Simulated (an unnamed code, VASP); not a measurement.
# GeF2 in two plane-wave programs, part 3 of 3

One calculation is typed for both programs; each brings its own data sets. How far apart do they land? The cell is taken from a series of runs on this material, whose earlier steps may have relaxed, scaled, displaced or heated it; both programs get it as it stands.

VASP 6.6.1 and the unnamed code.

So far: The starting structure; the unnamed code: zone-centre phonons, PBE, pair 1; VASP: zone-centre phonons, PBE, pair 1; Differences.

### 5. VASP: zone-centre phonons, PBE, pair 2

Level of this step: PBE; plane waves and PAW (Ge_d, F) (VASP).

Second derivatives magnify differences that forces hide, and they need a tight electronic threshold.

File INCAR:

```
SYSTEM = GeF2
PREC = Accurate
ENCUT = 600
EDIFF = 1E-08
NELM = 120
ISMEAR = 0
SIGMA = 0.01
LREAL = .FALSE.
ALGO = Normal
GGA = PE
NBANDS = 20
LORBIT = 11
LWAVE = .FALSE.
LCHARG = .FALSE.
ISIF = 2
IBRION = 8
LASPH = .TRUE.
GGA_COMPAT = .FALSE.
EFERMI = MIDGAP
NELMDL = -8
KPAR = 2
```

File POSCAR:

```
GeF2
1.0
    3.4853858622      0.0000000000      0.0000000000
   -1.7426929311      3.1117862873      0.0000000000
    0.0000000000      0.0000000000     27.6000000000
Ge F
1 2
Direct
    0.0000000000      0.0000000000      0.3623188406
    0.3320116068      0.6640232137      0.3990982593
    0.6679883932      0.3359767863      0.3255394219
```

File KPOINTS:

```
Automatic mesh
0
Gamma
9 9 1
0 0 0
```

The projector-augmented-wave data sets are Ge_d and F (PBE family, release 64).

Launch:

```sh
> mpirun -np 2 vasp_std
```

Numbers of over 12 decimals in the logs are rounded to 6 here.

Output:

```text
[... set-up lines as in an earlier step ...]
 entering main loop
       N       E                     dE             d eps       ncg     rms          rms(c)
DAV:   1     0.287433020093E+03    0.28743E+03   -0.12971E+04  1060   0.145E+03
DAV:   2     0.348850478653E+02   -0.25255E+03   -0.24079E+03  1388   0.321E+02
DAV:   3    -0.140780283281E+02   -0.48963E+02   -0.48197E+02  1364   0.158E+02
DAV:   4    -0.154188019384E+02   -0.13408E+01   -0.13372E+01  1328   0.339E+01
[...]
DAV:  23    -0.137153617926E+02   -0.26750E-06   -0.38622E-09   960   0.220E-04    0.224E-05
DAV:  24    -0.137153618451E+02   -0.52453E-07   -0.32466E-10  1024   0.217E-04    0.860E-06
DAV:  25    -0.137153618503E+02   -0.51978E-08    0.10370E-10   792   0.711E-05
   1 F= -.13715362E+02 E0= -.13715362E+02  d E =0.000000E+00
 Linear response reoptimize wavefunctions to high precision
DAV:   1    -0.137153618574E+02   -0.71727E-08    0.10437E-10   776   0.493E-05
DAV:   2    -0.137153618575E+02   -0.38199E-10    0.12526E-10   812   0.223E-05
 Linear response DOF=           6
 Linear response progress:
[...]
RMM:  13    -0.531999592645E+00    0.10765E-06   -0.85659E-10  2097   0.842E-05    0.575E-06
RMM:  14    -0.531999654565E+00   -0.61920E-07   -0.53903E-09  2050   0.425E-05    0.162E-06
RMM:  15    -0.531999645385E+00    0.91807E-08   -0.10834E-09  2039   0.223E-05    0.119E-06
 first order change of Fermi-energy   0.92818E-01
 force on displaced ion       2 direction 2 :   0.000  -0.980   0.130
 Linear response progress:
  Degree of freedom:   6/  6
       N       E                     dE             d eps       ncg     rms          rms(c)
RMM:   1    -0.567930209411E+00   -0.56793E+00    0.58760E-01  2078   0.435E+00
RMM:   2    -0.561490038377E+00    0.64402E-02   -0.11126E-02  1876   0.760E-01    0.835E-02
RMM:   3    -0.562416265817E+00   -0.92623E-03   -0.53182E-04  1811   0.145E-01    0.521E-02
RMM:   4    -0.563040912684E+00   -0.62465E-03   -0.17935E-04  1945   0.853E-02    0.209E-02
[...]
RMM:  19    -0.563277730310E+00    0.10347E-07    0.26700E-09  2088   0.346E-05    0.116E-06
RMM:  20    -0.563277715264E+00    0.15046E-07    0.26741E-09  2053   0.265E-05    0.875E-07
RMM:  21    -0.563277714451E+00    0.81308E-09   -0.38102E-09  2047   0.178E-05    0.450E-07
 first order change of Fermi-energy  -0.21512E+01
 force on displaced ion       2 direction 3 :  -0.000   0.137  -4.430
 Linear response finished
```

OUTCAR, selected parts (step 5):

```text
  Total        0.7150358      0.2489210     -0.0856591      0.0000000     -0.0057448      0.0000000
  in kB        3.8270899      1.3323012     -0.4584739      0.0000000     -0.0307478      0.0000000
  external PRESSURE =       1.5669724 kB  Pullay stress =       0.0000000 kB

 POSITION                                       TOTAL-FORCE (eV/Angst)
 -----------------------------------------------------------------------------------
      0.00000      0.00000     10.00000         0.000000      0.000000      0.000000
     -0.00000      2.06630     11.01511         0.000000     -0.002288      0.008727
      1.74269      1.04549      8.98489         0.000000      0.002288     -0.008727
 -----------------------------------------------------------------------------------
    total drift:                               -0.000000     -0.000003      0.000379

[... 2 further parts left out ...]
```

### 6. The unnamed code: zone-centre phonons, PBE, pair 2

The same cell, functional and mesh now go to the unnamed code, which takes its cutoff from its data sets.

The cell is taken from a series of runs on this material, whose earlier steps may have relaxed, scaled, displaced or heated it; both programs get it as it stands.

File input.yaml:

```yaml
crystal:
  lattice:
    - [3.4853858622, 0.0, 0.0]
    - [-1.7426929311, 3.1117862873, 0.0]
    - [0.0, 0.0, 27.6]
  atoms:
    - { symbol: Ge, position: [0.0, 0.0, 0.3623188406] }
    - { symbol: F, position: [0.3320116069, 0.6640232137, 0.3990982593] }
    - { symbol: F, position: [0.6679883931, 0.3359767863, 0.3255394219] }
  periodic: [true, true, false]
kpoints:
  mp_grid: { grid: [9, 9, 1] }
hamiltonian:
  xc: pbe
  pseudopotentials: { kind: paw, paw: { folder: soft_1 } }
scf:
  occupations: { method: fixed }
output:
  eigenvalues: true
phonons:
  method: dfpt
```

Launch:

```sh
> dft run input.yaml --threads 4 --pin off --max-ram 16384MiB --backend cpu --events-out ev --progress --plain --runs-dir out
```

Output:

```text
[...]
Crystal: 3 atoms, lattice volume = 299.343 Å³
Basis set: ecut = 420 eV, 5803 PW (Γ), exchange–correlation on 48×48×384 points (8 copies of the dense FFT grid, shifted against one another)
Bands: 18, of which v1, the nominal top of the filled ones, is band 14 counted from 1 (13 counted from 0)
Symmetry: 4 space group operations
[...]
k-point 24: bands = [... 10 lower, -10.4871, -9.9569, -9.6962, -7.2736, -2.3649, -2.0325, -0.1748, 1.9139]
  ° read free of the cell's end (the report's vacuum.weakly_bound_levels)
[...]
ASR residual: 8.576e-5 → 0.000e0 eV/Å²; symmetrization residual: 6.546e-6 eV/Å²
[...]
ASR residual per site (eV/Å²): 1.67e-5 8.48e-5 8.58e-5
  Γ frequencies (cm⁻¹): -158.42 -149.99 0.00 0.00 0.00 206.32 216.29 264.93 299.12
[...]
[key lines of the parts left out:]
SCF converged after 11 iterations
Free energy (F): -5911.713588 eV
Fermi energy:    -6.900173 eV
```

Wall time 33 s (4 threads of Arm Neoverse V1, shared host); peak memory 0.91 GiB.

### 7. Differences

Compared:

```
                                              quantity  unnamed   VASP  difference
optical mode 1 (imaginary, printed as negative) (cm⁻¹)  -158.4  -152.8        -5.6
optical mode 2 (imaginary, printed as negative) (cm⁻¹)  -150.0  -142.4        -7.6
                                 optical mode 3 (cm⁻¹)   206.3   207.9     -0.74 %
                                 optical mode 4 (cm⁻¹)   216.3   216.8     -0.22 %
                                 optical mode 5 (cm⁻¹)   264.9   264.5     +0.16 %
                                 optical mode 6 (cm⁻¹)   299.1   294.7     +1.51 %
```

Modes are paired by rising frequency, not by their patterns, so a pair may set unlike modes beside each other; they are those without the splitting of longitudinal modes. Where the cell holds vacuum, a pressure given here is an average over it and none of the material.

### 8. The unnamed code: zone-centre phonons, PBE, pair 3

Second derivatives magnify differences that forces hide, and they need a tight electronic threshold.

The cell is taken from a series of runs on this material, whose earlier steps may have relaxed, scaled, displaced or heated it; both programs get it as it stands.

input.yaml, the sections that differ from step 6:

```yaml
crystal:
  lattice:
    - [3.5931813012, 0.0, 0.0]
    - [-1.7965906506, 3.0184326986, 0.0]
    - [0.0, 0.0, 27.6]
  atoms:
    - { symbol: Ge, position: [0.0, 0.0, 0.3623188406] }
    - { symbol: F, position: [0.33484584, 0.66969168, 0.3990978947] }
    - { symbol: F, position: [0.66515416, 0.33030832, 0.3255397865] }
  periodic: [true, true, false]
# kpoints, hamiltonian, scf, output, phonons: as in step 6
```

Output:

```text
[...]
Crystal: 3 atoms, lattice volume = 299.343 Å³
Basis set: ecut = 420 eV, 5809 PW (Γ), exchange–correlation on 60×60×384 points (8 copies of the dense FFT grid, shifted against one another)
Bands: 18, of which v1, the nominal top of the filled ones, is band 14 counted from 1 (13 counted from 0)
Symmetry: 4 space group operations
[...]
k-point 24: bands = [... 10 lower, -10.5298, -9.9875, -9.6487, -7.2166, -2.3043, -1.9056, -0.3277, 1.7800]
  ° read free of the cell's end (the report's vacuum.weakly_bound_levels)
[...]
ASR residual: 3.889e-5 → 0.000e0 eV/Å²; symmetrization residual: 3.049e-6 eV/Å²
[...]
ASR residual per site (eV/Å²): 2.45e-5 3.89e-5 3.85e-5
  Γ frequencies (cm⁻¹): -158.65 -149.77 0.00 0.00 0.00 205.93 216.63 264.96 299.12
[...]
[key lines of the parts left out:]
SCF converged after 11 iterations
Free energy (F): -5911.713650 eV
Fermi energy:    -6.900312 eV
```

The job ended after 37 s (4 threads of Arm Neoverse V1, shared host; peak memory 1 GiB).

### 9. VASP: zone-centre phonons, PBE, pair 3

The same cell, functional and mesh now go to VASP, with its own data sets.

INCAR is that of step 5.

File POSCAR:

```
GeF2
1.0
    3.5931813012      0.0000000000      0.0000000000
   -1.7965906506      3.0184326986      0.0000000000
    0.0000000000      0.0000000000     27.6000000000
Ge F
1 2
Direct
    0.0000000000      0.0000000000      0.3623188406
    0.3348458400      0.6696916800      0.3990978947
    0.6651541600      0.3303083200      0.3255397865
```

KPOINTS is that of step 5.

Launch:

```sh
> mpirun -np 2 vasp_std
```

Output:

```text
[... set-up lines as in an earlier step ...]
 entering main loop
       N       E                     dE             d eps       ncg     rms          rms(c)
DAV:   1     0.291876122449E+03    0.29188E+03   -0.12998E+04  1064   0.144E+03
DAV:   2     0.348040367385E+02   -0.25707E+03   -0.24590E+03  1408   0.318E+02
DAV:   3    -0.140803525271E+02   -0.48884E+02   -0.48591E+02  1364   0.160E+02
DAV:   4    -0.154186409935E+02   -0.13383E+01   -0.13333E+01  1308   0.344E+01
[...]
DAV:  23    -0.137153963897E+02   -0.26177E-06   -0.36250E-09   976   0.218E-04    0.208E-05
DAV:  24    -0.137153964405E+02   -0.50740E-07   -0.26344E-10  1004   0.193E-04    0.900E-06
DAV:  25    -0.137153964457E+02   -0.52228E-08    0.13357E-10   764   0.773E-05
   1 F= -.13715396E+02 E0= -.13715396E+02  d E =0.000000E+00
 Linear response reoptimize wavefunctions to high precision
DAV:   1    -0.137153964533E+02   -0.75756E-08    0.12537E-10   768   0.525E-05
DAV:   2    -0.137153964532E+02    0.58208E-10    0.15631E-10   784   0.245E-05
 Linear response DOF=           6
 Linear response progress:
[...]
RMM:  13    -0.531856607158E+00    0.10482E-06   -0.26227E-09  2034   0.721E-05    0.389E-06
RMM:  14    -0.531856630000E+00   -0.22842E-07   -0.49683E-09  1979   0.398E-05    0.153E-06
RMM:  15    -0.531856623378E+00    0.66218E-08    0.41305E-09  2077   0.228E-05    0.110E-06
 first order change of Fermi-energy  -0.94117E-01
 force on displaced ion       2 direction 2 :  -0.000  -1.179  -0.143
 Linear response progress:
  Degree of freedom:   6/  6
       N       E                     dE             d eps       ncg     rms          rms(c)
RMM:   1    -0.568218824513E+00   -0.56822E+00    0.58769E-01  2085   0.435E+00
RMM:   2    -0.561789797940E+00    0.64290E-02   -0.11125E-02  1874   0.760E-01    0.835E-02
RMM:   3    -0.562725170031E+00   -0.93537E-03   -0.53143E-04  1809   0.144E-01    0.521E-02
RMM:   4    -0.563356216197E+00   -0.63105E-03   -0.17973E-04  1945   0.856E-02    0.209E-02
[...]
RMM:  17    -0.563596206206E+00    0.15470E-07    0.20356E-08  2100   0.955E-05    0.416E-06
RMM:  18    -0.563596172510E+00    0.33696E-07    0.21516E-08  1982   0.602E-05    0.236E-06
RMM:  19    -0.563596163119E+00    0.93909E-08    0.18054E-08  2087   0.326E-05    0.117E-06
 first order change of Fermi-energy  -0.21507E+01
 force on displaced ion       2 direction 3 :   0.000  -0.137  -4.437
 Linear response finished
```

From OUTCAR (step 9):

```text
  Total        0.2552201      0.7085122     -0.0855246      0.0000000      0.0057064      0.0000000
  in kB        1.3660156      3.7921738     -0.4577539      0.0000000      0.0305424      0.0000000
  external PRESSURE =       1.5668118 kB  Pullay stress =       0.0000000 kB

 POSITION                                       TOTAL-FORCE (eV/Angst)
 -----------------------------------------------------------------------------------
      0.00000      0.00000     10.00000         0.000000     -0.000000      0.000000
      0.00000      2.02142     11.01510         0.000000      0.002917      0.008888
      1.79659      0.99701      8.98490        -0.000000     -0.002917     -0.008888
 -----------------------------------------------------------------------------------
    total drift:                                0.000002     -0.000000      0.000328

[... 1 part as in an earlier step ...]

[... 1 further part left out ...]
```

### 10. Side by side

Compared:

```
                                              quantity  unnamed   VASP  difference
optical mode 1 (imaginary, printed as negative) (cm⁻¹)  -158.7  -152.1        -6.5
optical mode 2 (imaginary, printed as negative) (cm⁻¹)  -149.8  -142.9        -6.9
                                 optical mode 3 (cm⁻¹)   205.9   207.6     -0.82 %
                                 optical mode 4 (cm⁻¹)   216.6   217.1     -0.22 %
                                 optical mode 5 (cm⁻¹)   265.0   264.8     +0.05 %
                                 optical mode 6 (cm⁻¹)   299.1   294.7     +1.49 %
```

Modes are paired by rising frequency, not by their patterns, so a pair may set unlike modes beside each other; they are those without the splitting of longitudinal modes. Where the cell holds vacuum, a pressure given here is an average over it and none of the material.

### 11. Summary of results

| Property | Result |
| --- | --- |
| r.m.s. difference of the optical zone-centre modes, each program's sorted by frequency (zone-centre phonons, PBE, pair 1) | 4.8 cm⁻¹ |
| difference in optical mode 6 (zone-centre phonons, PBE, pair 1) | +1.3 % |
| r.m.s. difference of the optical zone-centre modes, each program's sorted by frequency (zone-centre phonons, PBE, pair 2) | 4.3 cm⁻¹ |
| difference in optical mode 6 (zone-centre phonons, PBE, pair 2) | +1.5 % |
| r.m.s. difference of the optical zone-centre modes, each program's sorted by frequency (zone-centre phonons, PBE, pair 3) | 4.3 cm⁻¹ |
| difference in optical mode 6 (zone-centre phonons, PBE, pair 3) | +1.5 % |

What this shows: The r.m.s. difference of the optical zone-centre modes, each program's sorted by frequency is 4.8 cm⁻¹ (zone-centre phonons, PBE, pair 1). Among the rows given in per cent, the largest difference of the zone-centre phonons, PBE, pair 1 pair is in optical mode 6, +1.3 %. Among the rows given in per cent, the largest difference of the zone-centre phonons, PBE, pair 2 pair is in optical mode 6, +1.5 %. Among the rows given in per cent, the largest difference of the zone-centre phonons, PBE, pair 3 pair is in optical mode 6, +1.5 %. 1 further pair of this series is not shown here. How closely two codes agree says nothing of how well the functional describes the real material.

[Lines on the potential files, build, host, timing and source positions are cut from VASP's logs without a mark.]

[Logs are printed without paths, hosts, clocks, repeated set-up lines and the standing remarks that a program may print on its own settings, such as how far it seeks lower states.]

[Hosts, paths, dates, database ids (printed as entryN), source tags and the programs' standing remarks are cut or masked in the printed files.]

[VASP runs that did not converge can be left out without a line of their own.]
